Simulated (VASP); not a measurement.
VASP runs on TlBr (CsCl type) share one base input (PBE GGA, plane waves, VASP's PBE PAW potentials (set 64)) and change the settings named in each case.

POSCAR:
```
TlBr
3.990
  1.0000000000   0.0000000000   0.0000000000
  0.0000000000   1.0000000000   0.0000000000
  0.0000000000   0.0000000000   1.0000000000
Tl Br
1 1
Direct
  0.0000000000   0.0000000000   0.0000000000
  0.5000000000   0.5000000000   0.5000000000
```

KPOINTS:
```
Automatic mesh
0
Gamma
6 6 6
0 0 0
```

### INCAR
```
! general
SYSTEM =TlBr
PREC   =Accurate
ENCUT  =400
LREAL  =F
LASPH  =T

! electronic loop
EDIFF  =1E-6
NELM   =100   ! most electronic steps
ALGO   =Normal   ! blocked Davidson
LMAXMIX=4

! smearing
ISMEAR =0   ! Gaussian
SIGMA  =0.05

! functional
GGA    =PE   ! PBE

! ions
ISIF   =2

! output
LWAVE  =F
LCHARG =F
```

POTCAR, in this order: Tl_d Br (PBE.64 set). Program: vasp_std.

```json
[
 {"change": "base run", "E(σ→0) (eV/atom)": "-2.7677", "gap on the mesh (eV)": "1.88", "−TS (eV)": "0.0000"},
 {"change": "NELECT = 19.5", "E(σ→0) (eV/atom)": "-3.2369", "gap on the mesh (eV)": "0.00", "−TS (eV)": "-0.0038"},
 {"change": "NELECT = 19.9", "E(σ→0) (eV/atom)": "-2.8723", "gap on the mesh (eV)": "0.00", "−TS (eV)": "-0.0021"},
 {"change": "NELECT = 19.98", "E(σ→0) (eV/atom)": "-2.7908", "gap on the mesh (eV)": "0.00", "−TS (eV)": "-0.0003"},
 {"change": "NELECT = 20.02", "E(σ→0) (eV/atom)": "-2.7260", "gap on the mesh (eV)": "0.00", "−TS (eV)": "-0.0003"},
 {"change": "NELECT = 20.1", "E(σ→0) (eV/atom)": "[?]", "gap on the mesh (eV)": "0.00", "−TS (eV)": "[?]"},
 {"change": "NELECT = 20.5", "E(σ→0) (eV/atom)": "-1.5289", "gap on the mesh (eV)": "0.00", "−TS (eV)": "-0.0018"}
]
```

Q: What belongs in the gaps?

A: 
- NELECT = 20.1, E(σ→0) (eV/atom): -2.5373
- NELECT = 20.1, −TS (eV): -0.0017

Charged cells carry a uniform compensating background, and their energies hang on the arbitrary zero of the potential, so a lower energy at fewer electrons doesn't mean a more stable crystal. The 6×6×6 mesh is coarse for such small carrier pockets: −TS comes from a few k-points and would change on a denser mesh. Unless said otherwise, spin-orbit coupling is left out, though it shifts the bands of the heavy elements here.

Left out are runs that ran out of time, are held back, or changed the cell or the kind of run, fixed moments of cells without a moment, rows past the twelfth, gaps on odd meshes, pressures of charged cells and columns that move by less than the noise.

The compound is TlBr in the CsCl type structure. The cell was not relaxed at this level.
